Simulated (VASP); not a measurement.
OSZICAR of a VASP run on PbI2 (1T layered):

**OSZICAR**
```
       N       E                     dE             d eps       ncg     rms          rms(c)
DAV:   1     0.208851770886E+03    0.20885E+03   -0.10089E+04   432   0.109E+03
DAV:   2     0.841495394348E+01   -0.20044E+03   -0.19701E+03   556   0.298E+02
DAV:   3    -0.831999914519E+01   -0.16735E+02   -0.16648E+02   518   0.931E+01
DAV:   4    -0.883303720346E+01   -0.51304E+00   -0.51276E+00   612   0.225E+01
DAV:   5    -0.884018088620E+01   -0.71437E-02   -0.71434E-02   502   0.204E+00    0.321E+00
DAV:   6    -0.861740785385E+01    0.22277E+00   -0.56615E-01   526   0.518E+00    0.218E+00
DAV:   7    -0.861039556010E+01    0.70123E-02   -0.20792E-01   504   0.233E+00    0.110E+00
DAV:   8    -0.861367388713E+01   -0.32783E-02   -0.26641E-02   440   0.156E+00    0.229E-01
DAV:   9    -0.861356162421E+01    0.11226E-03   -0.44346E-03   472   0.545E-01    0.102E-01
DAV:  10    -0.861371233126E+01   -0.15071E-03   -0.52812E-04   462   0.185E-01    0.321E-02
DAV:  11    -0.861373624394E+01   -0.23913E-04   -0.64598E-05   496   0.485E-02    0.141E-02
DAV:  12    -0.861373710851E+01   -0.86456E-06   -0.12416E-05   508   0.203E-02    0.467E-03
DAV:  13    -0.861373722583E+01   -0.11732E-06   -0.10509E-06   352   0.620E-03
   1 F= -.86137372E+01 E0= -.86137372E+01  d E =-.861374E+01
       N       E                     dE             d eps       ncg     rms          rms(c)
DAV:   1    -0.861689802460E+01   -0.31609E-02   -0.92267E-02   550   0.413E+00    0.283E-01
DAV:   2    -0.861451302787E+01    0.23850E-02   -0.48632E-03   556   0.977E-01    0.108E-01
DAV:   3    -0.861402544532E+01    0.48758E-03   -0.19759E-03   556   0.563E-01    0.467E-02
DAV:   4    -0.861402342535E+01    0.20200E-05   -0.34448E-05   438   0.511E-02    0.375E-02
DAV:   5    -0.861401738723E+01    0.60381E-05   -0.19420E-05   560   0.362E-02    0.110E-02
DAV:   6    -0.861401625593E+01    0.11313E-05   -0.21742E-06   272   0.170E-02    0.150E-03
DAV:   7    -0.861401639145E+01   -0.13552E-06   -0.29065E-07   224   0.538E-03
   2 F= -.86140164E+01 E0= -.86140164E+01  d E =-.279166E-03
       N       E                     dE             d eps       ncg     rms          rms(c)
DAV:   1    -0.861744842137E+01   -0.34322E-02   -0.10640E-01   550   0.443E+00    0.304E-01
DAV:   2    -0.861469799189E+01    0.27504E-02   -0.56021E-03   556   0.105E+00    0.116E-01
DAV:   3    -0.861413623288E+01    0.56176E-03   -0.22783E-03   556   0.603E-01    0.502E-02
DAV:   4    -0.861413409236E+01    0.21405E-05   -0.39744E-05   434   0.547E-02    0.403E-02
DAV:   5    -0.861412738896E+01    0.67034E-05   -0.22685E-05   580   0.390E-02    0.119E-02
DAV:   6    -0.861412619149E+01    0.11975E-05   -0.26494E-06   354   0.181E-02    0.141E-03
DAV:   7    -0.861412639011E+01   -0.19862E-06   -0.22736E-07   232   0.445E-03
   3 F= -.86141264E+01 E0= -.86141264E+01  d E =-.389164E-03
       N       E                     dE             d eps       ncg     rms          rms(c)
DAV:   1    -0.861449232666E+01   -0.36614E-03   -0.15133E-02   452   0.124E+00    0.726E-02
DAV:   2    -0.861438014913E+01    0.11218E-03   -0.71234E-04   460   0.293E-01    0.310E-02
DAV:   3    -0.861434146297E+01    0.38686E-04   -0.11909E-04   538   0.138E-01    0.114E-02
DAV:   4    -0.861433899135E+01    0.24716E-05   -0.62316E-06   542   0.200E-02    0.787E-03
DAV:   5    -0.861433770056E+01    0.12908E-05   -0.13181E-06   260   0.124E-02    0.136E-03
DAV:   6    -0.861433774946E+01   -0.48901E-07   -0.44474E-07   216   0.758E-03
   4 F= -.86143377E+01 E0= -.86143377E+01  d E =-.211359E-03
       N       E                     dE             d eps       ncg     rms          rms(c)
DAV:   1    -0.861629535943E+01   -0.19577E-02   -0.13584E-01   452   0.371E+00    0.217E-01
DAV:   2    -0.861528059527E+01    0.10148E-02   -0.63936E-03   460   0.877E-01    0.929E-02
DAV:   3    -0.861493615286E+01    0.34444E-03   -0.10630E-03   540   0.413E-01    0.336E-02
DAV:   4    -0.861491914971E+01    0.17003E-04   -0.55911E-05   560   0.611E-02    0.235E-02
DAV:   5    -0.861491317225E+01    0.59775E-05   -0.14729E-05   506   0.369E-02    0.651E-03
DAV:   6    -0.861491354264E+01   -0.37038E-06   -0.11976E-06   246   0.104E-02
   5 F= -.86149135E+01 E0= -.86149135E+01  d E =-.787153E-03
       N       E                     dE             d eps       ncg     rms          rms(c)
DAV:   1    -0.862130115519E+01   -0.63880E-02   -0.54220E-01   452   0.743E+00    0.432E-01
DAV:   2    -0.861727244365E+01    0.40287E-02   -0.25477E-02   460   0.175E+00    0.187E-01
DAV:   3    -0.861589419409E+01    0.13782E-02   -0.42105E-03   530   0.821E-01    0.657E-02
DAV:   4    -0.861582791960E+01    0.66274E-04   -0.22612E-04   560   0.126E-01    0.468E-02
DAV:   5    -0.861580912736E+01    0.18792E-04   -0.60526E-05   490   0.744E-02    0.126E-02
DAV:   6    -0.861581074113E+01   -0.16138E-05   -0.60927E-06   474   0.214E-02    0.487E-03
DAV:   7    -0.861581161393E+01   -0.87279E-06   -0.40871E-07   246   0.743E-03
   6 F= -.86158116E+01 E0= -.86158116E+01  d E =-.168522E-02
       N       E                     dE             d eps       ncg     rms          rms(c)
DAV:   1    -0.863823115551E+01   -0.22420E-01   -0.21562E+00   452   0.149E+01    0.857E-01
DAV:   2    -0.862249817257E+01    0.15733E-01   -0.10118E-01   462   0.347E+00    0.378E-01
DAV:   3    -0.861699231521E+01    0.55059E-02   -0.16387E-02   540   0.161E+00    0.128E-01
DAV:   4    -0.861669868333E+01    0.29363E-03   -0.92895E-04   570   0.266E-01    0.924E-02
DAV:   5    -0.861663003111E+01    0.68652E-04   -0.24156E-04   534   0.147E-01    0.278E-02
DAV:   6    -0.861663633114E+01   -0.63000E-05   -0.24672E-05   494   0.429E-02    0.976E-03
DAV:   7    -0.861663844521E+01   -0.21141E-05   -0.16854E-06   368   0.140E-02    0.387E-03
DAV:   8    -0.861663941288E+01   -0.96766E-06   -0.78502E-07   276   0.747E-03
   7 F= -.86166394E+01 E0= -.86166394E+01  d E =-.251302E-02
       N       E                     dE             d eps       ncg     rms          rms(c)
DAV:   1    -0.863293702361E+01   -0.16299E-01   -0.75501E-01   500   0.968E+00    0.661E-01
DAV:   2    -0.862096458034E+01    0.11972E-01   -0.31913E-02   526   0.225E+00    0.292E-01
DAV:   3    -0.861724037606E+01    0.37242E-02   -0.11172E-02   534   0.132E+00    0.116E-01
DAV:   4    -0.861712504143E+01    0.11533E-03   -0.46925E-04   504   0.203E-01    0.705E-02
DAV:   5    -0.861708791497E+01    0.37126E-04   -0.14244E-04   576   0.144E-01    0.180E-02
DAV:   6    -0.861709350275E+01   -0.55878E-05   -0.15940E-05   452   0.395E-02    0.609E-03
DAV:   7    -0.861709519548E+01   -0.16927E-05   -0.10512E-06   344   0.120E-02    0.166E-03
DAV:   8    -0.861709552458E+01   -0.32910E-06   -0.34186E-07   252   0.559E-03
   8 F= -.86170955E+01 E0= -.86170955E+01  d E =-.456112E-03
       N       E                     dE             d eps       ncg     rms          rms(c)
DAV:   1    -0.862813995485E+01   -0.11045E-01   -0.52281E-01   500   0.803E+00    0.550E-01
DAV:   2    -0.861986231142E+01    0.82776E-02   -0.22135E-02   526   0.187E+00    0.243E-01
DAV:   3    -0.861728431476E+01    0.25780E-02   -0.77078E-03   534   0.110E+00    0.964E-02
DAV:   4    -0.861720149597E+01    0.82819E-04   -0.33166E-04   504   0.170E-01    0.587E-02
DAV:   5    -0.861717454188E+01    0.26954E-04   -0.99635E-05   578   0.119E-01    0.149E-02
DAV:   6    -0.861717861012E+01   -0.40682E-05   -0.10997E-05   448   0.331E-02    0.499E-03
DAV:   7    -0.861717989686E+01   -0.12867E-05   -0.69760E-07   292   0.988E-03    0.137E-03
DAV:   8    -0.861718014370E+01   -0.24684E-06   -0.28305E-07   246   0.529E-03
   9 F= -.86171801E+01 E0= -.86171801E+01  d E =-.540731E-03
       N       E                     dE             d eps       ncg     rms          rms(c)
DAV:   1    -0.861826442083E+01   -0.10845E-02   -0.79716E-02   436   0.222E+00    0.176E-01
DAV:   2    -0.861770093399E+01    0.56349E-03   -0.29132E-03   448   0.537E-01    0.898E-02
DAV:   3    -0.861737422037E+01    0.32671E-03   -0.59113E-04   574   0.294E-01    0.421E-02
DAV:   4    -0.861733405911E+01    0.40161E-04   -0.10014E-04   652   0.110E-01    0.136E-02
DAV:   5    -0.861733349611E+01    0.56300E-06   -0.11034E-05   556   0.321E-02    0.576E-03
DAV:   6    -0.861733412913E+01   -0.63302E-06   -0.95512E-07   260   0.720E-03
  10 F= -.86173341E+01 E0= -.86173341E+01  d E =-.153985E-03
       N       E                     dE             d eps       ncg     rms          rms(c)
DAV:   1    -0.862539588156E+01   -0.80624E-02   -0.67148E-01   436   0.647E+00    0.511E-01
DAV:   2    -0.862068035179E+01    0.47155E-02   -0.24591E-02   448   0.150E+00    0.260E-01
DAV:   3    -0.861793517327E+01    0.27452E-02   -0.47722E-03   592   0.758E-01    0.123E-01
DAV:   4    -0.861757794792E+01    0.35723E-03   -0.78749E-04   660   0.304E-01    0.396E-02
DAV:   5    -0.861757729304E+01    0.65488E-06   -0.91018E-05   596   0.965E-02    0.174E-02
DAV:   6    -0.861758264241E+01   -0.53494E-05   -0.82011E-06   448   0.194E-02    0.529E-03
DAV:   7    -0.861758459527E+01   -0.19529E-05   -0.15144E-06   364   0.142E-02    0.203E-03
DAV:   8    -0.861758497168E+01   -0.37642E-06   -0.45493E-07   256   0.563E-03
  11 F= -.86175850E+01 E0= -.86175850E+01  d E =-.404828E-03
```

Which electronic solver shows in the log?

It is blocked Davidson (ALGO = Normal, or the opening steps of other solvers). The INCAR had ALGO = Normal.

Can the final energy be trusted as converged?

The run converged. It stopped with EDIFF = 1E-6, NELM = 100, NSW = 60 and EDIFFG = -0.02 after 11 ionic steps (PBE GGA, plane waves, VASP's PBE PAW potentials (set 64)). Energy and stress use the plane-wave basis of the starting cell. Without a dispersion term in the relaxation, distances and binding between the weakly bound layers, chains or molecules are unreliable, and so is what depends on them.

The compound is PbI2 in the 1T layered structure. This run relaxes it. Symmetry was kept, so distortions that lower it aren't found. The start is the result of an earlier pass.
